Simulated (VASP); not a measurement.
VASP runs on Ag (space group P6_3/mmc) share one base input (PBEsol GGA, plane waves, VASP's PBE PAW potentials (set 64)) and change the settings named in each case.

### INCAR
```
SYSTEM=Ag
PREC=Accurate; ENCUT=300; LREAL=F
LASPH=T
EDIFF=1E-6; NELM=100; ALGO=Normal
LMAXMIX=4
ISMEAR=0; SIGMA=0.05
GGA=PS
ISIF=2
LWAVE=F; LCHARG=F
```

### POSCAR
```
Ag
2.92230
  1.0000000000   0.0000000000   0.0000000000
 -0.5000000000   0.8660253910   0.0000000000
  0.0000000000   0.0000000000   1.6088902577
Ag
2
Direct
  0.3333330000   0.6666670000   0.2500000000
  0.6666670000   0.3333330000   0.7500000000
```

KPOINTS:
```
Automatic mesh
0
Gamma
10 10 6
0 0 0
```

POTCAR, in this order: Ag (PBE.64 set). Program: vasp_std.

| change | E(σ→0) (eV/atom) | pressure (GPa) | −TS (eV) |
|---|---|---|---|
| base run | -3.2968 | -4.26 | -0.0015 |
| GGA removed, POTCAR Ag (LDA.64 set) | -3.7409 | -8.53 | -0.0014 |
| GGA_COMPAT = .FALSE., LNONCOLLINEAR = .TRUE., LSORBIT = .TRUE., MAGMOM = 0.0 0.0 0.0 0.0 0.0 0.0, program vasp_ncl | -3.3239 | -4.38 | -0.0015 |
| KPOINTS 3×3×2 Γ-centred mesh | -3.3997 | -5.51 | -0.0150 |
 Energies of different potentials or functionals have different zeros.  At 300 eV the pressure can carry a Pulay error.

Left out are runs that ran out of time, are held back, or changed the cell or the kind of run, fixed moments of cells without a moment, rows past the twelfth, gaps on odd meshes, pressures of charged cells and columns that move by less than the noise.

The structure comes from a computed database's Ag entry (P6_3/mmc); how it stands against other phases isn't given here. The cell was not relaxed at this level.
